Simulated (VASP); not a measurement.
Consider the following.

```xyz
5
Lattice="2.8483 1.6444 2.3356 -2.8483 1.6444 2.3356 0.0000 -3.2889 2.3356" Properties=species:S:1:pos:R:3 pbc="T T T"
Ba     0.0000     0.0000     0.0010
Ti     0.0000     0.0000     3.5967
O     -1.3978     0.8070     4.5721
O      0.0000    -1.6141     4.5721
O      1.3978     0.8070     4.5721
```

These are G0W0 on PBE orbitals, VASP's PBE PAW potentials (set 64) (plane waves; VASP) values and carry that method's errors. Run with PREC = Normal, 500 eV cut-off, 4×4×4 Γ-centred mesh, Gaussian smearing of 0.010 eV, potentials Ba_sv_GW Ti_sv_GW O_GW_new.

The mesh is coarse and the basis finite, so the quasiparticle values are not converged.

NBANDS = 220, ENCUTGW = 170 eV, NOMEGA = 64. The PBE levels (eV) that the step starts from are:

```csv
state,KS energy,filling
"k1 (0.00, 0.00, 0.00), band 17",4.62,2
"k1 (0.00, 0.00, 0.00), band 18",5.15,2
"k1 (0.00, 0.00, 0.00), band 19",5.28,2
"k1 (0.00, 0.00, 0.00), band 20",5.28,2
"k1 (0.00, 0.00, 0.00), band 21",8.06,0
"k1 (0.00, 0.00, 0.00), band 22",8.06,0
"k1 (0.00, 0.00, 0.00), band 23",8.20,0
"k1 (0.00, 0.00, 0.00), band 24",10.07,0
"k6 (-0.25, 0.25, 0.00), band 17",4.10,2
"k6 (-0.25, 0.25, 0.00), band 18",4.63,2
"k6 (-0.25, 0.25, 0.00), band 19",4.81,2
"k6 (-0.25, 0.25, 0.00), band 20",5.20,2
"k6 (-0.25, 0.25, 0.00), band 21",8.62,0
"k6 (-0.25, 0.25, 0.00), band 22",8.85,0
"k6 (-0.25, 0.25, 0.00), band 23",9.05,0
"k6 (-0.25, 0.25, 0.00), band 24",10.52,0
"k11 (0.50, 0.50, 0.25), band 17",3.35,2
"k11 (0.50, 0.50, 0.25), band 18",5.17,2
"k11 (0.50, 0.50, 0.25), band 19",5.18,2
"k11 (0.50, 0.50, 0.25), band 20",5.64,2
"k11 (0.50, 0.50, 0.25), band 21",9.64,0
"k11 (0.50, 0.50, 0.25), band 22",9.74,0
"k11 (0.50, 0.50, 0.25), band 23",9.92,0
"k11 (0.50, 0.50, 0.25), band 24",11.84,0
```

**Question.** Give the quasiparticle energies and renormalisation factors Z.

**Answer.** 
```
state                            QP energy (eV)     Z
-------------------------------  --------------  ----
k1 (0.00, 0.00, 0.00), band 17             4.12  0.71
k1 (0.00, 0.00, 0.00), band 18             4.79  0.72
k1 (0.00, 0.00, 0.00), band 19             4.90  0.73
k1 (0.00, 0.00, 0.00), band 20             4.90  0.73
k1 (0.00, 0.00, 0.00), band 21             9.37  0.73
k1 (0.00, 0.00, 0.00), band 22             9.37  0.73
k1 (0.00, 0.00, 0.00), band 23             9.49  0.73
k1 (0.00, 0.00, 0.00), band 24            11.72  0.72
k6 (-0.25, 0.25, 0.00), band 17            3.60  0.71
k6 (-0.25, 0.25, 0.00), band 18            4.14  0.71
k6 (-0.25, 0.25, 0.00), band 19            4.37  0.72
k6 (-0.25, 0.25, 0.00), band 20            4.76  0.72
k6 (-0.25, 0.25, 0.00), band 21           10.00  0.72
k6 (-0.25, 0.25, 0.00), band 22           10.24  0.71
k6 (-0.25, 0.25, 0.00), band 23           10.43  0.71
k6 (-0.25, 0.25, 0.00), band 24           12.12  0.72
k11 (0.50, 0.50, 0.25), band 17            2.82  0.72
k11 (0.50, 0.50, 0.25), band 18            4.70  0.72
k11 (0.50, 0.50, 0.25), band 19            4.71  0.72
k11 (0.50, 0.50, 0.25), band 20            5.22  0.72
k11 (0.50, 0.50, 0.25), band 21           11.08  0.69
k11 (0.50, 0.50, 0.25), band 22           11.19  0.69
k11 (0.50, 0.50, 0.25), band 23           11.38  0.69
k11 (0.50, 0.50, 0.25), band 24           13.17  0.72
```
On the mesh the gap opens from 2.39 to 4.11 eV.

The structure comes from a computed database's BaTiO3 entry (R3m); how it stands against other phases isn't given here. The cell was not relaxed at this level.
